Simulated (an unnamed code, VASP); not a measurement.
# Be (ladder Be chain) in two plane-wave programs

One calculation is typed for both programs; each brings its own data sets. How far apart do they land? The structure shown is the start of the unnamed-code relaxation below; VASP solves that cell, so the two are compared at the walk's first step. Other levels of theory on this material are compared in a session of their own.

Method: plane waves, with VASP 6.6.1 beside it; PBEsol, in the unnamed code.

### Step 1. Set-up

The cell holds 2 atoms: 2 Be. Cell: a = 9.000 Å, b = 7.500 Å, c = 1.879 Å, α = 90.0°, β = 90.0°, γ = 90.0°. Vacuum lies along a and b. The structure's axis is c.

### Step 2. The unnamed code: relaxation, PBEsol

The unnamed code runs on its default PAW (the set named soft_2) files.

The two programs are compared at the cell with which this relaxation starts, whose forces are those of its first step.

input.yaml reads:

```yaml
crystal:
  lattice:
    - [9.0, 0.0, 0.0]
    - [0.0, 7.5, 0.0]
    - [0.0, 0.0, 1.87872]
  atoms:
    - { symbol: Be, position: [0.410826667, 0.5, 0.0], spin: 0.5 }
    - { symbol: Be, position: [0.589173333, 0.5, 0.5], spin: 0.5 }
magnetization:
  spin_polarized: true
kpoints:
  mp_grid: { grid: [1, 1, 43] }
scf:
  occupations: { method: fermi_dirac, width: 0.05 }
hamiltonian:
  xc: pbesol
relax:
  cell: { fix: [a, b, alpha, beta, gamma] }
  max_steps: 60
```

On the command line:

```bash
$ dft run input.yaml --threads 4 --pin off --max-ram 8192MiB --backend cpu --events-out ev --progress --plain --runs-dir out
```

Numbers of over 12 decimals in the logs are rounded to 6 here.

What it wrote:

```text
Engine: dft, x86_64-unknown-linux-gnu
Pseudopotentials: kind: paw
Pseudopotential: Be, paw, valence charge 2, recommended cutoff 420 eV (normal), Be.paw
Functional definition: PBEsol
  exchange = pbesol_x
  correlation = pbesol_c
Crystal: 2 atoms, lattice volume = 126.814 Å³
Basis set: ecut = 420 eV, 2465 PW (Γ), exchange–correlation on 128×108×30 points (8 copies of the dense FFT grid, shifted against one another)
Bands: 7, of which v1, the nominal top of the filled ones, is band 2 counted from 1 (1 counted from 0)
Symmetry: 8 space group operations
Space group: Pmma (ITA 51), of the structure as read, at distance tolerance 5.0e-5 Å
Magnetic group: BNS 51.289 (UNI 387), of the structure as read, at distance tolerance 5.0e-5 Å
k-points: 22 of 43
Non-local potential: Be, projectors of the file, l = 0: 2, l = 1: 2, l = 2: 1
PAW form: soft (Blöchl's): semilocal exchange-correlation on the pseudo side does not see the compensation charge
PAW frozen core: Be, regenerated for the run's functional, and the local potential with it (the file was generated under x = pbe(κ = 0.804, μ = 0.219515), c = pbe(β = 0.066725))
PAW one-centre angular grid: Be, 110 points (default); XC on 64 Gauss nodes
Initial density: superposition of atomic densities (neutral atoms: chi_scale 0, normalization atom)
Starting moments: Σ|m| = 1 μB on 2 of 2 sites
Initial wavefunctions: pseudopotential atomic-orbital guess
Functional: x = pbesol(κ = 0.804, μ = 0.123457), c = pbesol(β = 0.046)
SCF iter   1: F=—  HF=-177.877384 eV  |F-HF|=—  |Δ(HF+E_count)|=         —  Δρ=2.04e-2 (↑1.97e-2 ↓2.04e-2)  dr2=5.04e0  dr2_m=1.80e-2  M=0.681 μB ∫|m|=0.681 μB  β_m=0.30  ethr=3.10e-3  ⟨swp⟩=7.3  Hψ=3458  notcnv=0
preconditioner: auto → LDOS  [metal: Δε(μ)=0.040 eV  Ē_g=9.580 eV  σ=0.050 eV  W_gap=0.19  n_scr=10 (ndim 8)  ℏωp=6.6 eV  f_vac=0.477  D(μ)=0.91/eV (n_scr^D=8)]
spin=Collinear: LDOS preconditioning applied to the charge; magnetization (m = ρ↑ − ρ↓) channel mixes plain (no charge-response kernel on spin).
SCF iter   2: F=—  HF=-176.749902 eV  |F-HF|=—  |Δ(HF+E_count)|=    1.13e0  Δρ=1.23e-2 (↑1.23e-2 ↓1.23e-2)  dr2=1.91e0  dr2_m=1.11e-2  M=0.601 μB ∫|m|=0.601 μB  β_m=0.30  ethr=3.10e-3  ⟨swp⟩=2.6  Hψ=949  notcnv=0  defer=24
SCF iter   3: F=—  HF=-176.131814 eV  |F-HF|=—  |Δ(HF+E_count)|=   6.18e-1  Δρ=5.17e-3 (↑5.17e-3 ↓4.68e-3)  dr2=1.35e-1  dr2_m=6.15e-3  M=0.530 μB ∫|m|=0.530 μB  β_m=0.30  ethr=3.10e-3  ⟨swp⟩=3.3  Hψ=810  notcnv=0  defer=24
SCF iter   4: F=—  HF=-176.156943 eV  |F-HF|=—  |Δ(HF+E_count)|=   2.51e-2  Δρ=3.58e-3 (↑1.82e-3 ↓3.58e-3)  dr2=6.21e-2  dr2_m=5.11e-3  M=0.455 μB ∫|m|=0.455 μB  β_m=0.30  ethr=3.10e-3  ⟨swp⟩=2.3  Hψ=708  notcnv=0  defer=24
SCF iter   5: F=—  HF=-176.153484 eV  |F-HF|=—  |Δ(HF+E_count)|=   3.46e-3  Δρ=2.38e-3 (↑2.38e-3 ↓2.19e-3)  dr2=3.89e-3  dr2_m=4.68e-3  M=0.414 μB ∫|m|=0.414 μB  β_m=0.30  ethr=1.55e-3  ⟨swp⟩=2.8  Hψ=563  notcnv=0  defer=23
SCF iter   6: F=—  HF=-176.163422 eV  |F-HF|=—  |Δ(HF+E_count)|=   9.94e-3  Δρ=1.84e-3 (↑1.59e-3 ↓1.84e-3)  dr2=1.34e-3  dr2_m=3.29e-3  M=0.379 μB ∫|m|=0.379 μB  β_m=0.30  ethr=9.73e-5  ⟨swp⟩=2.6  Hψ=572  notcnv=0  defer=23
SCF iter   7: F=—  HF=-176.167518 eV  |F-HF|=—  |Δ(HF+E_count)|=   4.10e-3  Δρ=1.49e-3 (↑1.46e-3 ↓1.49e-3)  dr2=3.80e-5  dr2_m=2.52e-3  M=0.349 μB ∫|m|=0.349 μB  β_m=0.30  ethr=3.34e-5  ⟨swp⟩=2.6  Hψ=535  notcnv=0  defer=23
SCF iter   8: F=—  HF=-176.170686 eV  |F-HF|=—  |Δ(HF+E_count)|=   3.17e-3  Δρ=1.31e-3 (↑1.31e-3 ↓1.31e-3)  dr2=3.85e-5  dr2_m=2.00e-3  M=0.321 μB ∫|m|=0.321 μB  β_m=0.30  ethr=9.51e-7  ⟨swp⟩=2.0  Hψ=508  notcnv=0  defer=23
SCF iter   9: F=—  HF=-176.173046 eV  |F-HF|=—  |Δ(HF+E_count)|=   2.36e-3  Δρ=1.22e-3 (↑1.14e-3 ↓1.22e-3)  dr2=6.80e-5  dr2_m=1.61e-3  M=0.295 μB ∫|m|=0.295 μB  β_m=0.30  ethr=9.51e-7  ⟨swp⟩=2.0  Hψ=488  notcnv=0  defer=23
SCF iter  10: F=—  HF=-176.174866 eV  |F-HF|=—  |Δ(HF+E_count)|=   1.82e-3  Δρ=1.07e-3 (↑1.07e-3 ↓1.05e-3)  dr2=1.30e-5  dr2_m=1.30e-3  M=0.274 μB ∫|m|=0.274 μB  β_m=0.30  ethr=9.51e-7  ⟨swp⟩=2.0  Hψ=494  notcnv=0  defer=23
SCF iter  11: F=—  HF=-176.176330 eV  |F-HF|=—  |Δ(HF+E_count)|=   1.46e-3  Δρ=9.65e-4 (↑9.60e-4 ↓9.65e-4)  dr2=2.23e-6  dr2_m=1.08e-3  M=0.253 μB ∫|m|=0.253 μB  β_m=0.30  ethr=3.25e-7  ⟨swp⟩=2.0  Hψ=508  notcnv=0  defer=23
SCF iter  12: F=—  HF=-176.177529 eV  |F-HF|=—  |Δ(HF+E_count)|=   1.20e-3  Δρ=8.78e-4 (↑8.73e-4 ↓8.78e-4)  dr2=7.47e-7  dr2_m=8.91e-4  M=0.234 μB ∫|m|=0.234 μB  β_m=0.30  ethr=5.58e-8  ⟨swp⟩=3.0  Hψ=489  notcnv=0  defer=23
Mixer restart at iter 12: flushing history
spin-set hold released at iteration 12 (site moments contracting): the magnetisation degrees of freedom join the quasi-Newton model from the next iteration; the mixer history was flushed
[...]
SCF iter   9: F=-176.799433 eV  HF=-176.799433 eV  |F-HF|=4.18e-12  |Δ(HF+E_count)|=  1.31e-10  Δρ=2.93e-8 (↑2.93e-8 ↓2.92e-8)  dr2=9.32e-15  dr2_m=1.14e-12  M=0.000 μB ∫|m|=0.000 μB  ethr=1.00e-12  ⟨swp⟩=1.0  Hψ=844  notcnv=0
the starting moments were not kept: the SCF closed with an absolute magnetisation of 7.7e-6 μB, where they sum to 1 μB in size (2 sites). That is at most 0.1 of that sum. Measured as dr2_m measures the in/out step, that magnetisation stands 5.9e-12 eV from none, at or under the dr2_threshold of 9.4e-8 eV: it is no larger than a step whose dr2_m would equal this threshold.
SCF 5 converged in 9 iterations: F = -176.799433 eV  dr2 = 9.32e-15
  greatest PAW one-centre occupation: 0.414 electrons in one spin orbital (limit 2), on the Be atom at site 1 (counted from 0), in its partial waves of l = 0
relax step   5: F+E_penalty+E_count = -176.79943326 eV  Δ(F+E_penalty+E_count) = -1.172e-4 eV  max|allowed force component| = 1.344e-2 eV/Å  Δτ_max = 0.0046 Å  P = +0.068 GPa  Ω = 145.532 Å³  energy of the carried Pulay correction = -4.078e-4 eV  fix = [a, b, alpha, beta, gamma]  reactions: a +0.120, b +0.084 GPa  (9 SCF iters, dr2 threshold 9.43e-8 eV, accepted)
[...]
relax step   6: F+E_penalty+E_count = -176.79944911 eV  Δ(F+E_penalty+E_count) = -1.585e-5 eV  max|allowed force component| = 1.683e-3 eV/Å  Δτ_max = 0.0014 Å  P = +0.077 GPa  Ω = 145.557 Å³  energy of the carried Pulay correction = -4.083e-4 eV  fix = [a, b, alpha, beta, gamma]  reactions: a +0.149, b +0.084 GPa  (7 SCF iters, dr2 threshold 1.13e-8 eV, accepted)
[...]
relax step   7: F+E_penalty+E_count = -176.80091242 eV  Δ(F+E_penalty+E_count) = -1.463e-3 eV  max|allowed force component| = 1.112e-3 eV/Å  Δτ_max = 0.0000 Å  P = +0.087 GPa  Ω = 145.557 Å³  fix = [a, b, alpha, beta, gamma]  reactions: a +0.153, b +0.088 GPa  stress off target by 2.03e-2 GPa on what of the cell is left free  SCF on the basis re-selected at this cell (its energy is not comparable with the rows above)  (5 SCF iters)
basis re-selected at this cell: Δ(F+E_penalty+E_count) = -1.463e-3 eV, ΔP = +0.010 GPa vs the last step (what re-selecting the basis moved, of the pressure what is left beyond the Pulay correction that the steps carried, after the strain that the cell walked since its last selection, with what the two solves' SCF thresholds leave and, on support functions, any second-order correction that the steps lacked; it is no m [...]
SCF converged after 5 iterations
Magnetization: -0.0000 μB (2.0000 up, 2.0000 down)
Absolute magnetization: 0.0000 μB (∫|ρ↑−ρ↓|, with the PAW one-centre terms)
Spin contamination: 0.0000 ħ² per cell (⟨S²⟩ above its minimum at these occupations)
Per-site moments (μB) at R_I (Å): [(-8.312019503545892e-7, 0.849058), (-8.312019503526357e-7, 0.849058)]
Free energy (F): -176.800912 eV
Harris-Foulkes:  -176.800912 eV  (|F-HF|=2.29e-11)
Internal energy: -176.787971 eV  (E = F + TS)
E sigma→0 (E₀):  -176.794442 eV
Entropy (-TS):   -0.012941 eV (-6.471 meV/atom)
Fermi energy:    -3.113422 eV
--- Per-component energies (eV) ---
  E_band       = -21.934504
  E_kinetic    = 33.226112
  E_local      = -139.286843  (includes V_loc(G=0)·N_el)
  E_nonlocal   = 10.984494
  E_hartree    = 55.542492
  E_xc         = -34.224993
  E_vxc        = -35.055884  (∫ρ·V_xc dr)
  E_paw        = -114.614625  (= ΣΔE_a)
  E_vpaw       = -2.887324  (= ΣTr[D̂ρ^β])
  E_aug_tail   = -0.000001  (compensation charges beyond the density's cutoff)
  E_ewald      = 11.566331
  E_core_change = 0.019063  (= ΣΔE_core)
  E_smearing   = -0.012941  (= −TS)
  E_closure    = 0.000000  (closes the sum)
  Σ components = -176.800912   (vs F -176.800912, Δ=0.00e0)
--- Forces (eV/Å), atoms counted from 1 ---
  atom   1  Be    -0.00111158    -0.00000000    -0.00000000
  atom   2  Be     0.00111158     0.00000000     0.00000000
  max |Σ_I F_I| component: 6.31e-30 eV/Å
--- Stress (GPa, compression-positive) ---
        0.152640       0.000000       0.000000
        0.000000       0.088424      -0.000000
        0.000000      -0.000000       0.020293
  P = ⅓ Tr σ = 0.0871 GPa (0.871 kbar)
--- Relaxed structure (6 steps of the walk, 6 accepted, 1 SCFs on fresh bases) ---
  F+E_penalty+E_count = -176.80091242 eV   max|allowed force component| = 1.112e-3 eV/Å   (the final SCF, on the basis selected at the relaxed cell)
  cell:  # Å, volume = 145.5574 Å³
    - [9.0, 0, 0]
    - [0, 7.5, 0]
    - [0, 0, 2.156407]
  atoms:
    - { symbol: Be, position: [0.402593, 0.500000, 0.0] }
    - { symbol: Be, position: [0.597407, 0.500000, 0.500000] }
```

Wall time 7.6 s (4 threads of Intel Xeon 6975P-C (Granite Rapids), shared host).

### Step 3. VASP: single point, PBEsol, start cell

The same cell, functional, mesh and smearing now go to VASP, with its own data sets.

Lines of VASP's logs that name or quote its potential files are left out.

INCAR reads:

```
SYSTEM = Be
PREC = Accurate
ENCUT = 520
EDIFF = 1E-06
NELM = 200
ISMEAR = -1
SIGMA = 0.05
LREAL = .FALSE.
ALGO = Normal
GGA = PS
NBANDS = 9
ISPIN = 2
MAGMOM = -0 -0
LORBIT = 11
LWAVE = .FALSE.
LCHARG = .FALSE.
ISIF = 2
LASPH = .TRUE.
GGA_COMPAT = .FALSE.
```

POSCAR reads:

```
Be
1.0
    9.0000000000      0.0000000000      0.0000000000
    0.0000000000      7.5000000000      0.0000000000
    0.0000000000      0.0000000000      1.8787200000
Be
2
Direct
    0.4108266667      0.5000000000      0.0000000000
    0.5891733333      0.5000000000      0.5000000000
```

KPOINTS reads:

```
Automatic mesh
0
Gamma
1 1 43
0 0 0
```

PAW data sets: Be (PBE family, release 64).

On the command line:

```bash
$ mpirun -np 1 vasp_std
```

What it wrote:

```text
[banner, memory and clock lines left out]
running    1 mpi-ranks, on    1 nodes
 distrk:  each k-point on    1 cores,    1 groups
 distr:  one band on    1 cores,    1 groups

 POSCAR found type information on POSCAR Be
 POSCAR found :  1 types and       2 ions
|                                                                             |
|               ----> ADVICE to this user running VASP <----                  |
|                                                                             |
|     You enforced a specific xc type in the INCAR file but a different       |
|     [... a line on the potential file left out ...]
|     I HOPE YOU KNOW WHAT YOU ARE DOING!                                     |
|                                                                             |

 LDA part: xc-table for (Slater+PW92), standard interpolation
 POSCAR, INCAR and KPOINTS ok, starting setup
 FFT: planning ... GRIDC
 FFT: planning ... GRID_SOFT
 FFT: planning ... GRID
 WAVECAR not read
 entering main loop
       N       E                     dE             d eps       ncg     rms          rms(c)
DAV:   1     0.796397852076E+01    0.79640E+01   -0.14632E+03   792   0.288E+02
DAV:   2    -0.474976373440E+01   -0.12714E+02   -0.11286E+02  1089   0.435E+01
DAV:   3    -0.523289728927E+01   -0.48313E+00   -0.47239E+00   982   0.102E+01
DAV:   4    -0.523716698106E+01   -0.42697E-02   -0.42684E-02  1170   0.107E+00
DAV:   5    -0.523718832279E+01   -0.21342E-04   -0.21341E-04   997   0.568E-02    0.455E+00
DAV:   6    -0.384171439980E+01    0.13955E+01   -0.19360E+00   890   0.395E+00    0.200E+00
DAV:   7    -0.347317771702E+01    0.36854E+00   -0.12969E+00  1054   0.321E+00    0.504E-01
DAV:   8    -0.346535062381E+01    0.78271E-02   -0.59921E-02   986   0.880E-01    0.207E-01
DAV:   9    -0.345948344921E+01    0.58672E-02   -0.10088E-02  1030   0.313E-01    0.133E-01
DAV:  10    -0.346410254274E+01   -0.46191E-02   -0.28764E-02   826   0.421E-01    0.148E-01
DAV:  11    -0.346327013923E+01    0.83240E-03   -0.53562E-03   877   0.202E-01    0.471E-02
DAV:  12    -0.346487926657E+01   -0.16091E-02   -0.14827E-03   878   0.140E-01    0.418E-02
DAV:  13    -0.346519089826E+01   -0.31163E-03   -0.26930E-04   905   0.628E-02    0.120E-02
DAV:  14    -0.346539117127E+01   -0.20027E-03   -0.73550E-05   920   0.332E-02    0.929E-03
DAV:  15    -0.346543206915E+01   -0.40898E-04   -0.17368E-05   818   0.177E-02    0.263E-03
DAV:  16    -0.346543936678E+01   -0.72976E-05   -0.40777E-06   875   0.896E-03    0.419E-03
DAV:  17    -0.346543841531E+01    0.95146E-06   -0.16112E-06   872   0.392E-03
   1 F= -.34654384E+01 E0= -.34576927E+01  d E =-.154914E-01  mag=     0.0001
```

Hardware: 1 MPI rank of Intel Xeon Platinum 8375C at 2.90GHz (Ice Lake), shared host.

Parts of OUTCAR (step 3):

```text
ion  position               nearest neighbor table
   1  0.411  0.500  0.000-   2 1.86   2 1.86
   2  0.589  0.500  0.500-   1 1.86   1 1.86

  LATTYP: Found a simple orthorhombic cell.
 ALAT       =     1.8787200000
 B/A-ratio  =     3.9920797138
 C/A-ratio  =     4.7904956566

 Subroutine GETGRP returns: Found  8 space group operations
 (whereof  4 operations were pure point group operations)

The static configuration has the point symmetry C_2v.
 The point group associated with its full space group is D_2h.

 Found     22 irreducible k-points:

   k-points           NKPTS =     22   k-points in BZ     NKDIM =     22   number of bands    NBANDS=      9

   dimension x,y,z NGX =    70 NGY =   56 NGZ =   14
   dimension x,y,z NGXF=   140 NGYF=  112 NGZF=   28

   ENCUT  =  520.0 eV  38.22 Ry    6.18 a.u.  16.73 13.95  3.49*2*pi/ulx,y,z

   NELECT =       4.0000    total number of electrons

 k-points in reciprocal lattice and weights: Automatic mesh
   0.00000000  0.00000000  0.00000000       0.023
   0.00000000  0.00000000  0.02325581       0.047
   0.00000000  0.00000000  0.04651163       0.047
   0.00000000  0.00000000  0.06976744       0.047
   0.00000000  0.00000000  0.09302326       0.047
   0.00000000  0.00000000  0.11627907       0.047
   0.00000000  0.00000000  0.13953488       0.047
   0.00000000  0.00000000  0.16279070       0.047
   0.00000000  0.00000000  0.18604651       0.047
[...]
0.00000000  0.00000000  0.46511628       0.047
   0.00000000  0.00000000  0.48837209       0.047

 average (electrostatic) potential at core
       1 -42.4760       2 -42.4760

 E-fermi :  -3.4002

 spin component 1
 k-point     1 :       0.0000    0.0000    0.0000
  band No.  band energies     occupation
      1      -9.6156      1.00000
      2      -5.2224      1.00000
      3      -4.4590      1.00000
      4      -3.3591      0.30501
      5      -0.1334      0.00000
      6       0.9717      0.00000
      7       1.7562      0.00000
      8       2.6947      0.00000
    ...

 k-point     2 :       0.0000    0.0000    0.0233
  band No.  band energies     occupation
      1      -9.6014      1.00000
      2      -5.2068      1.00000
      3      -4.4364      1.00000
      4      -3.3365      0.21834
      5      -0.1109      0.00000
      6       0.9936      0.00000
      7       1.7790      0.00000
      8       2.7146      0.00000
    ...

 k-point     3 :       0.0000    0.0000    0.0465
  band No.  band energies     occupation
      1      -9.5589      1.00000
      2      -5.1600      1.00000
      3      -4.3685      1.00000
      4      -3.2687      0.06719
      5      -0.0434      0.00000
      6       1.0594      0.00000
      7       1.8475      0.00000
      8       2.7743      0.00000
    ...

 k-point     4 :       0.0000    0.0000    0.0698
  band No.  band energies     occupation
      1      -9.4881      1.00000
      2      -5.0826      1.00000
      3      -4.2554      1.00000
      4      -3.1558      0.00747
      5       0.0692      0.00000
      6       1.1690      0.00000
      7       1.9616      0.00000
      8       2.8728      0.00000
    ...

 k-point     5 :       0.0000    0.0000    0.0930
  band No.  band energies     occupation
      1      -9.3894      1.00000
      2      -4.9756      1.00000
      3      -4.0972      1.00000
      4      -2.9977      0.00032
      5       0.2266      0.00000
      6       1.3223      0.00000
      7       2.1213      0.00000
      8       3.0089      0.00000
    ...

 k-point     6 :       0.0000    0.0000    0.1163
  band No.  band energies     occupation
      1      -9.2631      1.00000
      2      -4.8404      1.00000
      3      -3.8937      0.99995
      4      -2.7946      0.00001
      5       0.4288      0.00000
      6       1.5192      0.00000
      7       2.3267      0.00000
      8       3.1803      0.00000
    ...

  Total        2.8353944      0.0773822      7.8814286      0.0000000      0.0000000      0.0000000
  in kB       35.8226927      0.9776556     99.5748578      0.0000000      0.0000000      0.0000000
  external PRESSURE =      45.4584021 kB  Pullay stress =       0.0000000 kB

  energy-cutoff  :      520.00
  volume of cell :      126.81
      direct lattice vectors                 reciprocal lattice vectors
     9.000000000  0.000000000  0.000000000     0.111111111  0.000000000  0.000000000
     0.000000000  7.500000000  0.000000000     0.000000000  0.133333333  0.000000000
     0.000000000  0.000000000  1.878720000     0.000000000  0.000000000  0.532277295

 POSITION                                       TOTAL-FORCE (eV/Angst)
 -----------------------------------------------------------------------------------
      3.69744      3.75000      0.00000        -1.715555      0.000000      0.000000
      5.30256      3.75000      0.93936         1.715555      0.000000      0.000000
 -----------------------------------------------------------------------------------
    total drift:                                0.000000      0.000000      0.000000

  FREE ENERGIE OF THE ION-ELECTRON SYSTEM (eV)
  ---------------------------------------------------
  free  energy   TOTEN  =        -3.4654384153 eV

  energy  without entropy=       -3.4499470633  energy(sigma->0) =       -3.45769274

 total charge
# of ion       s       p       d       tot
------------------------------------------
    1        0.584   0.675   0.000   1.259
    2        0.584   0.675   0.000   1.259
--------------------------------------------------
tot          1.167   1.351   0.000   2.518

 magnetization (x)
# of ion       s       p       d       tot
------------------------------------------
    1        0.000   0.000   0.000   0.000
    2        0.000   0.000   0.000   0.000
--------------------------------------------------
tot          0.000   0.000   0.000   0.000

[... 6 further parts left out ...]
```

### Step 4. Side by side

Known differences besides the potentials themselves: the cutoff is 420 eV in the unnamed code and 520 eV in VASP; the unnamed code makes its cores anew for this functional, VASP keeps those of its PBE data sets. Total energies have different zeros and are not compared.

Forces (eV/Å; atoms numbered as in POSCAR):

```
atom       unnamed x, y, z          VASP x, y, z
 Be1  -1.678, 0.000, 0.000  -1.716, 0.000, 0.000
 Be2   1.678, 0.000, 0.000   1.716, 0.000, 0.000
```

The forces differ by 22 meV/Å r.m.s., which is 2.2 % of the r.m.s. force of 0.990 eV/Å (both taken over all components). Moments aren't recorded for both runs of this pair, so they may hold unlike magnetic states.

### Step 5. Results

```yaml
r_m_s_force_difference_single_point_pbesol_start_cell: 2.2 % of the r.m.s. force
```

In words: The r.m.s. force difference is 2.2 % of the r.m.s. force (single point, PBEsol, start cell), within the 3 % picked in this series as the mark of a large difference. 9 further pairs of this series are not shown here. How closely two codes agree says nothing of how well the functional describes the real material.

[Lines on the potential files, build, host, timing and source positions are cut from VASP's logs without a mark.]

[Logs are printed without paths, hosts, clocks, repeated set-up lines and the standing remarks that a program may print on its own settings, such as how far it seeks lower states.]

[Hosts, paths, dates, database ids (printed as entryN), source tags and the programs' standing remarks are cut or masked in the printed files.]

[VASP runs that did not converge can be left out without a line of their own.]
